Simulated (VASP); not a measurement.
Calculation: PBE GGA, VASP's PBE PAW potentials (set 64) (plane waves; VASP).

Input for VASP

### POSCAR
```
Cr
2.9264720
  0.9620754957   0.0000000000   0.0000000000
  0.0000000000   1.0000000000   0.0000000000
  0.0000000000   0.0000000000   0.9673046590
Cr
2
direct
  0.0000000000   0.0000000000   0.0000000000
  0.5095430000   0.5000000000   0.5000000000
```

INCAR:
```
ALGO=Normal
EDIFF=1E-6
ENCUT=400
GGA=PE
ISIF=2
ISMEAR=1
ISPIN=2
LASPH=T
LCHARG=F
LMAXMIX=4
LORBIT=10
LREAL=F
LWAVE=F
MAGMOM=3.5 0.5
NELM=100
PREC=Accurate
SIGMA=0.1
SYSTEM=Cr
```

### KPOINTS
```
K-points
0
Gamma
 12 11 12
```

POTCAR, in this order: Cr_pv (PBE.64 set). Program: vasp_std.

The moments were started parallel, and other spin orders were not tried in this run.

**Question.** Predict the energy per atom (σ→0), cell moment, largest force, band gap (on the k-mesh).

**Answer.** 
```
Quantity                                                     Value
------------------------  ----------------------------------------
energy per atom (σ→0)                               -9.517 eV/atom
cell moment                                                0.00 μB
band gap (on the k-mesh)  none (metal, semimetal or under 0.01 eV)
largest force                                           0.159 eV/Å
```

File OSZICAR:
```
...
DAV:  13    -0.190325595753E+02   -0.13573E-02   -0.14573E-02 24910   0.738E-01    0.151E-01
DAV:  14    -0.190331718069E+02   -0.61223E-03   -0.24504E-02 24510   0.969E-01    0.597E-02
DAV:  15    -0.190332660723E+02   -0.94265E-04   -0.14358E-03 21980   0.393E-01    0.371E-02
DAV:  16    -0.190332849315E+02   -0.18859E-04   -0.16568E-04 29672   0.903E-02    0.230E-02
DAV:  17    -0.190332922804E+02   -0.73489E-05   -0.10103E-04 24926   0.617E-02    0.808E-03
DAV:  18    -0.190332930649E+02   -0.78455E-06   -0.12813E-05 22372   0.231E-02    0.361E-03
DAV:  19    -0.190332931154E+02   -0.50448E-07   -0.38537E-07 11788   0.689E-03
   1 F= -.19033293E+02 E0= -.19033468E+02  d E =0.525037E-03  mag=    -0.0000
```

The crystal is bcc Cr strained to an orthorhombic cell, with one atom displaced from the body centre. Though started parallel, the moments ended antiparallel, at ±1.04 μB per atom, so the zero cell moment is that of an antiferromagnet. The cell was not relaxed at this level. The run is one of a series of settings (MAGMOM = 3.5 0.5 against the base run), some of them coarse on purpose.
